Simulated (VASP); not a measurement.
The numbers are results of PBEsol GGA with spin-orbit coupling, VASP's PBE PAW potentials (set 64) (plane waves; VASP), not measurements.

VASP ran on this input.

### KPOINTS
```
Regular mesh
0
G
  5 5 5
```

INCAR:
```
ENCUT  =  300   ! plane-wave cut-off (eV)
MAGMOM  =  24*0.0
LASPH  =  .TRUE.
NELM  =  100   ! most electronic steps
SIGMA  =  0.2
LREAL  =  .FALSE.
LORBIT  =  11   ! lm-projected
LNONCOLLINEAR  =  .TRUE.
ISMEAR  =  0   ! Gaussian
LMAXMIX  =  6   ! l cut-off of mixed one-centre charges
ALGO  =  Normal   ! blocked Davidson
LCHARG  =  .FALSE.
GGA_COMPAT  =  .FALSE.
LSORBIT  =  .TRUE.
SYSTEM  =  GaGePt6
PREC  =  Accurate
LWAVE  =  .FALSE.
EDIFF  =  1E-6
ISIF  =  2
GGA  =  PS
```

File POSCAR:
```
GaGePt6
5.5723450
 -0.4954009488   0.4954009488   0.7135514761
  0.4954009488  -0.4954009488   0.7135514761
  0.4954009488   0.4954009488  -0.7135514761
Ga Ge Pt
1 1 6
Cartesian
  0.0000000000   0.0000000000   0.0000000000
  0.0000000000   0.0000000000   0.7135514761
  0.1961193276   0.1961193276   1.0638909798
  0.1961193276  -0.1961193276   0.3632119724
  0.2992816212   0.2992816212   0.3503395037
 -0.1961193276   0.1961193276   0.3632119724
  0.0000000000   0.4954009488   0.0000000000
  0.4954009488   0.0000000000   0.0000000000
```

POTCAR, in this order: Ga_d Ge_d Pt (PBE.64 set). Program: vasp_ncl.

Output

### OSZICAR
```
       N       E                     dE             d eps       ncg     rms          rms(c)
DAV:   1     0.893487169018E+03    0.89349E+03   -0.25584E+04  6776   0.220E+03
DAV:   2     0.106565116060E+03   -0.78692E+03   -0.74430E+03  5280   0.685E+02
DAV:   3    -0.453560298677E+02   -0.15192E+03   -0.13826E+03  5448   0.178E+02
DAV:   4    -0.578287574473E+02   -0.12473E+02   -0.11921E+02  6064   0.592E+01
DAV:   5    -0.583283557397E+02   -0.49960E+00   -0.49693E+00  6840   0.121E+01    0.311E+01
DAV:   6    -0.557312949935E+02    0.25971E+01   -0.79536E+00  5576   0.142E+01    0.159E+01
DAV:   7    -0.555049014792E+02    0.22639E+00   -0.49554E-01  7800   0.611E+00    0.739E+00
DAV:   8    -0.554700677373E+02    0.34834E-01   -0.94811E-02  6224   0.198E+00    0.297E+00
DAV:   9    -0.554644289756E+02    0.56388E-02   -0.19958E-02  5752   0.126E+00    0.377E-01
DAV:  10    -0.554635053917E+02    0.92358E-03   -0.34294E-03  6816   0.614E-01    0.207E-01
DAV:  11    -0.554633328300E+02    0.17256E-03   -0.12329E-03  6920   0.303E-01    0.489E-02
DAV:  12    -0.554633314541E+02    0.13759E-05   -0.13127E-04  6488   0.115E-01    0.235E-02
DAV:  13    -0.554633334618E+02   -0.20078E-05   -0.13306E-05  6672   0.248E-02    0.115E-02
DAV:  14    -0.554633337961E+02   -0.33429E-06   -0.11585E-06  3704   0.909E-03
   1 F= -.55463334E+02 E0= -.55416189E+02  d E =-.942899E-01  mag=    -0.0000     0.0000     0.0000
```

**OUTCAR**
```
------------------------ aborting loop because EDIFF is reached ----------------------------------------
  FORCE on cell =-STRESS in cart. coord.  units (eV):
  Direction    XX          YY          ZZ          XY          YZ          ZX
  --------------------------------------------------------------------------------------
  Total       -3.6495581     -3.6495581     -2.8451200      0.0000000     -0.0000000      0.0000000
  in kB      -48.2434004    -48.2434004    -37.6095563      0.0000000     -0.0000000      0.0000000
  external PRESSURE =     -44.6987857 kB  Pullay stress =       0.0000000 kB
  volume of cell :      121.20
      direct lattice vectors                 reciprocal lattice vectors
    -2.760545000  2.760545000  3.976155000     0.000000000  0.181123655  0.125749625
     2.760545000 -2.760545000  3.976155000     0.181123655  0.000000000  0.125749625
     2.760545000  2.760545000 -3.976155000     0.181123655  0.181123655  0.000000000
 POSITION                                       TOTAL-FORCE (eV/Angst)
 -----------------------------------------------------------------------------------
      0.00000      0.00000      0.00000         0.000000      0.000000      0.000000
      0.00000      0.00000      3.97615         0.000000      0.000000      0.000000
      1.09284      1.09284      5.92837         0.110281      0.110281      0.057322
      1.09284     -1.09284      2.02394         0.110281     -0.110281     -0.057322
      1.66770      1.66770      1.95221        -0.110281     -0.110281      0.057322
     -1.09284      1.09284      2.02394        -0.110281      0.110281     -0.057322
      0.00000      2.76055      0.00000         0.000000      0.000000      0.000000
      2.76055      0.00000      0.00000         0.000000      0.000000      0.000000
 -----------------------------------------------------------------------------------
    total drift:                               -0.000014     -0.000014     -0.000016
  FREE ENERGIE OF THE ION-ELECTRON SYSTEM (eV)
  ---------------------------------------------------
  free  energy   TOTEN  =       -55.4633337961 eV

  energy  without entropy=      -55.3690439166  energy(sigma->0) =      -55.41618886

 total charge

# of ion       s       p       d       tot
------------------------------------------
    1        0.841   0.753  10.069  11.662
    2        1.096   1.105  10.159  12.360
    3        0.619   0.609   8.097   9.326
    4        0.619   0.609   8.097   9.326
    5        0.619   0.609   8.097   9.326
    6        0.619   0.609   8.097   9.326
    7        0.622   0.578   8.073   9.273
    8        0.622   0.578   8.073   9.273
--------------------------------------------------
tot          5.657   5.449  68.763  79.869

 magnetization (x)

# of ion       s       p       d       tot
------------------------------------------
    1        0.000   0.000  -0.000   0.000
    2       -0.000   0.000   0.000   0.000
    3        0.000   0.000  -0.000  -0.000
    4        0.000   0.000  -0.000  -0.000
    5       -0.000  -0.000   0.000   0.000
    6       -0.000  -0.000   0.000   0.000
    7        0.000  -0.000   0.000  -0.000
    8        0.000  -0.000   0.000  -0.000
--------------------------------------------------
tot         -0.000   0.000   0.000   0.000

 magnetization (y)

# of ion       s       p       d       tot
------------------------------------------
    1        0.000   0.000   0.000   0.000
    2       -0.000  -0.000   0.000  -0.000
    3       -0.000  -0.000   0.000   0.000
    4        0.000   0.000  -0.000  -0.000
    5        0.000   0.000  -0.000  -0.000
    6       -0.000  -0.000   0.000   0.000
    7        0.000   0.000   0.000   0.000
    8        0.000   0.000   0.000   0.000
--------------------------------------------------
tot         -0.000  -0.000   0.000  -0.000

 magnetization (z)

# of ion       s       p       d       tot
------------------------------------------
    1       -0.000   0.000   0.000  -0.000
    2        0.000   0.000   0.000   0.000
    3       -0.000  -0.000  -0.000  -0.000
    4       -0.000   0.000   0.000   0.000
    5        0.000   0.000  -0.000  -0.000
    6        0.000   0.000  -0.000  -0.000
    7       -0.000  -0.000  -0.000  -0.000
    8        0.000   0.000   0.000   0.000
--------------------------------------------------
tot         -0.000  -0.000  -0.000  -0.000

 Ion:    1  E_soc:     -0.0150186

 Ion:    2  E_soc:     -0.0206339

 Ion:    3  E_soc:     -0.6954914

 Ion:    4  E_soc:     -0.6954914

 Ion:    5  E_soc:     -0.6954914

 Ion:    6  E_soc:     -0.6954914

 Ion:    7  E_soc:     -0.6933919

 Ion:    8  E_soc:     -0.6933919
```
(Selected blocks of OUTCAR.)

**OUTCAR**
```
 val. band max:       10.2892347960   @ k =  -0.4000  -0.2000  -0.0000

 cond. band min:      10.3424503090   @ k =  -0.2000   0.2000   0.0000


 Fermi energy:        10.3055463276

 k-point     1 :       0.0000    0.0000    0.0000
  band No.  band energies     occupation
      1     -15.0212      1.00000
      2     -15.0212      1.00000
      3     -15.0013      1.00000
      4     -15.0013      1.00000
      5     -14.4432      1.00000
      6     -14.4432      1.00000
      7     -14.4307      1.00000
      8     -14.4307      1.00000
      9     -14.4175      1.00000
     10     -14.4175      1.00000
     11      -4.6583      1.00000
     12      -4.6583      1.00000
     13      -4.6570      1.00000
     14      -4.6570      1.00000
     15      -4.2195      1.00000
     16      -4.2195      1.00000
     17      -4.2054      1.00000
     18      -4.2054      1.00000
     19      -4.1996      1.00000
     20      -4.1996      1.00000
     21      -1.6616      1.00000
     22      -1.6616      1.00000
     23       1.1033      1.00000
     24       1.1033      1.00000
     25       3.3082      1.00000
     26       3.3082      1.00000
     27       4.0885      1.00000
     28       4.0885      1.00000
     29       4.1148      1.00000
     30       4.1148      1.00000
     31       4.1303      1.00000
     32       4.1303      1.00000
     33       4.5490      1.00000
     34       4.5490      1.00000
     35       4.6160      1.00000
     36       4.6160      1.00000
     37       4.7017      1.00000
     38       4.7017      1.00000
     39       4.7710      1.00000
     40       4.7710      1.00000
     41       5.3801      1.00000
     42       5.3801      1.00000
     43       5.6923      1.00000
     44       5.6923      1.00000
     45       5.8808      1.00000
     46       5.8808      1.00000
     47       6.4944      1.00000
     48       6.4944      1.00000
     49       6.7025      1.00000
     50       6.7025      1.00000
     51       7.1990      1.00000
...
```

At this cut-off the stress carries a Pulay error, which pulls relaxed volumes low.

The structure comes from a computed database's GaGePt6 entry (I-42m); how it stands against other phases isn't given here. The compound is a metal in this run: the "val. band max" and "cond. band min" lines only give the mesh's levels next to the Fermi energy, not the edges of a gap. The cell was not relaxed at this level. The k-mesh is coarse (spacing up to 0.32 per Å, 2π included), so the numbers may not be converged in it. The run is one of a series of settings (GGA_COMPAT = .FALSE., LNONCOLLINEAR = .TRUE., LSORBIT = .TRUE., MAGMOM = 0.0 0.0 0.0 0.0 0.0 0.0 0.0 0.0 0.0 0.0 0.0 0.0 0.0 0.0 0.0 0.0 0.0 0.0 0.0 0.0 0.0 0.0 0.0 0.0, program vasp_ncl against the base run), some of them coarse on purpose.
